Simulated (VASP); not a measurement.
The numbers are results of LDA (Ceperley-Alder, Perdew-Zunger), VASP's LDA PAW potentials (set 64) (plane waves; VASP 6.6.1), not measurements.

The input files of a VASP run:

### KPOINTS
```
Automatic mesh
0
Gamma
8 8 8
0 0 0
```

POSCAR:
```
CdSe
1.0
  0.0000000000   2.8083667762   2.8083667762
  2.8083667762   0.0000000000   2.8083667762
  2.8083667762   2.8083667762   0.0000000000
Cd Se
1 1
Cart
  2.8083667762   2.8083667762   5.6167335524
  1.4041833881   1.4041833881   1.4041833881
```

**INCAR**
```
# general
SYSTEM  = CdSe
PREC    = Accurate
ENCUT   = 500
LREAL   = .FALSE.
LASPH   = .TRUE.

# electronic loop
EDIFF   = 1E-6
NELM    = 100
ALGO    = Normal
LMAXMIX = 4

# smearing
ISMEAR  = 0
SIGMA   = 0.05

# ions
IBRION  = 2
NSW     = 40
ISIF    = 3
EDIFFG  = -0.02
PSTRESS = 200

# output
LWAVE   = .FALSE.
LCHARG  = .FALSE.
```

POTCAR, in this order: Cd Se (LDA.64 set). Program: vasp_std.

Question: What does the run give for the energy per atom (σ→0), pressure, band gap (on the k-mesh)?

Answer: 
```yaml
energy per atom (σ→0): -3.117 eV/atom
band gap (on the k-mesh): 0.83 eV
pressure: 199.5 kbar
```

### OSZICAR
```
...
DAV:   6    -0.627380605504E+01    0.36073E+00   -0.64515E-01  1090   0.136E+01    0.805E+00
DAV:   7    -0.623708124197E+01    0.36725E-01   -0.22017E-01   809   0.402E+00    0.253E+00
DAV:   8    -0.623399172669E+01    0.30895E-02   -0.27304E-02   804   0.270E+00    0.299E-01
DAV:   9    -0.623361540923E+01    0.37632E-03   -0.28617E-03   834   0.879E-01    0.889E-02
DAV:  10    -0.623359514291E+01    0.20266E-04   -0.15463E-04   844   0.208E-01    0.284E-02
DAV:  11    -0.623359756408E+01   -0.24212E-05   -0.14282E-05   804   0.369E-02    0.637E-03
DAV:  12    -0.623359726388E+01    0.30020E-06   -0.27212E-06   679   0.286E-02
   1 F= -.70377862E+00 E0= -.70377862E+00  d E =-.703779E+00
```

The compound is CdSe in the zinc blende structure, whereas wurtzite is the usual form at ambient pressure. It was relaxed first under an external pressure of 20 GPa, where real CdSe takes the rock salt structure, so the zinc blende cell is hypothetical there. F and E0 in the last line of OSZICAR include the pressure–volume term (an enthalpy); the energy per atom in the answer doesn't.
